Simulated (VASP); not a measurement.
Input:

```
CoSi2
1.0
    0.00000     2.65582     2.65582
    2.65582     0.00000     2.65582
    2.65582     2.65582     0.00000
Co Si
1 2
Direct
  0.00000   0.00000   0.00000
  0.25000   0.25000   0.25000
  0.75000   0.75000   0.75000
```

Method: PBEsol GGA, VASP's PBE PAW potentials (set 64) (plane waves; VASP). Numerical set-up: 480 eV cut-off, 14×14×14 Γ-centred mesh, first-order Methfessel-Paxton smearing of 0.10 eV, potentials Co Si.

Stress in GPa, positive for a compressed cell; the cube axes lie along x, y and z, and the ions stay on their sites.

```tsv
strain	σxx	σyy	σzz
none	0.14	0.14	0.14
εzz = +0.5 %	-0.67	-0.67	-1.15
εzz = -0.5 %	0.96	0.96	1.47
εzz = +1.0 %	-1.45	-1.45	-2.40
εzz = -1.0 %	1.79	1.79	2.87
εzz = +1.5 %	-2.20	-2.20	-3.60
```

**Question.** Fit C11 and C12 to these rows, and predict the stress for εzz = +2.0 %.

**Answer.** Least squares on Δσ_i = −C11 ε_i − C12 (ε_j + ε_k) over all components shown gives C11 = 257 GPa and C12 = 159 GPa, and so σxx, σyy, σzz = -3.05, -3.05, -4.99 GPa. The run gave -2.93, -2.93, -4.78 GPa; the difference holds the non-linear terms and numerical noise.

Left out are shears, moved atoms, failed runs and, from the fit, strains over 2.5 %.

The compound is CoSi2 in the fluorite structure. The run is not spin-polarised, so no magnetic state was tried. The electron count is odd and the run is not spin-polarised, which forces a metal.
